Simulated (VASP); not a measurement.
A VASP calculation is set up with these files.

KPOINTS:
```
kpoints
0
G
10 10 10
0 0 0
```

**POSCAR**
```
Sn
1
    0.0000000000     3.1426084386     3.1426084386
    3.1426084386     0.0000000000     3.1426084386
    3.1426084386     3.1426084386     0.0000000000
Sn
2
Direct
  0.0000000000   0.0000000000   0.0000000000
  0.2500000000   0.2500000000   0.2500000000
```

INCAR:
```
SYSTEM = Sn
PREC = Accurate; ENCUT = 500; LREAL = .FALSE.
LASPH = .TRUE.
EDIFF = 1E-6; NELM = 100; ALGO = Normal
LMAXMIX = 4
ISMEAR = 1; SIGMA = 0.1
IBRION = 2; NSW = 40; ISIF = 3
EDIFFG = -0.02; PSTRESS = 100
LWAVE = .FALSE.; LCHARG = .FALSE.
```

POTCAR, in this order: Sn_d (LDA.64 set). Program: vasp_std.

### Question
Translate this LDA calculation to Quantum ESPRESSO's pw.x.

### Answer
One equivalent input (not run):
```
&CONTROL
  calculation = 'vc-relax'
  pseudo_dir = './pseudo'
  outdir = './out'
  tprnfor = .true.
  tstress = .true.
  nstep = 40
  forc_conv_thr = 0.00078
/
&SYSTEM
  ibrav = 0
  nat = 2
  ntyp = 1
  ecutwfc = 72
  occupations = 'smearing'
  smearing = 'methfessel-paxton'
  degauss = 0.00735
  input_dft = 'pz'
/
&ELECTRONS
  conv_thr = 7.3e-08
  electron_maxstep = 100
/
&IONS
/
&CELL
  press = 100
/
ATOMIC_SPECIES
  Sn 118.710 Sn.upf
CELL_PARAMETERS angstrom
     0.0000000    3.1426084    3.1426084
     3.1426084    0.0000000    3.1426084
     3.1426084    3.1426084    0.0000000
ATOMIC_POSITIONS crystal
  Sn   0.0000000  0.0000000  0.0000000
  Sn   0.2500000  0.2500000  0.2500000
K_POINTS automatic
  10 10 10 0 0 0
```
What does not carry over: the potentials are each code's own (VASP's PAW set, PseudoDojo norm-conserving files in pw.x), so ENCUT and ecutwfc are chosen apart and not converted; conv_thr bounds pw.x's estimated SCF error, while EDIFF bounds the energy change between steps; forc_conv_thr acts on force components and is met together with etot_conv_thr.

The compound is Sn in the diamond structure, grey tin, stable below 13 °C at ambient pressure. This run relaxes it under an external pressure of 10 GPa, where denser metallic phases of tin are the stable ones, so the compressed diamond structure is hypothetical. Symmetry was kept, so distortions that lower it aren't found.
